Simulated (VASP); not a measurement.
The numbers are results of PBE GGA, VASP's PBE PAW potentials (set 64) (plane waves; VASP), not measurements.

VASP ran on this input.

**POSCAR**
```
CdSe
1.0
  0.0000000000   2.9476390872   2.9476390872
  2.9476390872   0.0000000000   2.9476390872
  2.9476390872   2.9476390872   0.0000000000
Cd Se
1 1
Cart
  0.0000000000   0.0000000000   0.0000000000
  1.4738195436   1.4738195436   1.4738195436
```

**INCAR**
```
! general
SYSTEM  = CdSe
PREC    = Accurate
ENCUT   = 500
LREAL   = .False.
LASPH   = .True.

! electronic loop
EDIFF   = 1E-6
NELM    = 100
ALGO    = Normal   ! blocked Davidson
LMAXMIX = 4   ! l cut-off of mixed one-centre charges

! smearing
ISMEAR  = 0   ! Gaussian
SIGMA   = 0.05

! functional
GGA     = PE

! ions
IBRION  = 2   ! conjugate gradients
NSW     = 40   ! most ionic steps
ISIF    = 3   ! ions, shape and volume
EDIFFG  = -0.02   ! ionic stop
PSTRESS = 100

! output
LWAVE   = .False.
LCHARG  = .False.
```

### KPOINTS
```
Automatic mesh
0
Gamma
8 8 8
0 0 0
```

POTCAR, in this order: Cd Se (PBE.64 set). Program: vasp_std.

Estimate the energy per atom (σ→0) and band gap (on the k-mesh).

The energy per atom (σ→0) is -2.635 eV/atom and the band gap (on the k-mesh) is 0.80 eV. The pressure is 99.8 kbar, close to the 100 kbar that PSTRESS sets.

File OSZICAR:
```
...
DAV:   6    -0.529279259867E+01    0.34496E+00   -0.63751E-01  1038   0.116E+01    0.602E+00
DAV:   7    -0.526862204675E+01    0.24171E-01   -0.19492E-01   819   0.347E+00    0.236E+00
DAV:   8    -0.526915193981E+01   -0.52989E-03   -0.20276E-02   794   0.221E+00    0.281E-01
DAV:   9    -0.526918047595E+01   -0.28536E-04   -0.24662E-03   829   0.815E-01    0.760E-02
DAV:  10    -0.526924310053E+01   -0.62625E-04   -0.26842E-04   819   0.256E-01    0.464E-02
DAV:  11    -0.526927769637E+01   -0.34596E-04   -0.60895E-05   759   0.611E-02    0.122E-02
DAV:  12    -0.526927846124E+01   -0.76487E-06   -0.47539E-06   949   0.336E-02
   1 F= -.20722807E+01 E0= -.20722807E+01  d E =-.207228E+01
```

The compound is CdSe in the zinc blende structure, whereas wurtzite is the usual form at ambient pressure and rock salt is the stable one at 10 GPa. It was relaxed first under an external pressure of 10 GPa. With PSTRESS set, F and E0 on the last line of OSZICAR include the pressure–volume term, so they are enthalpies; the energy per atom above leaves that term out.
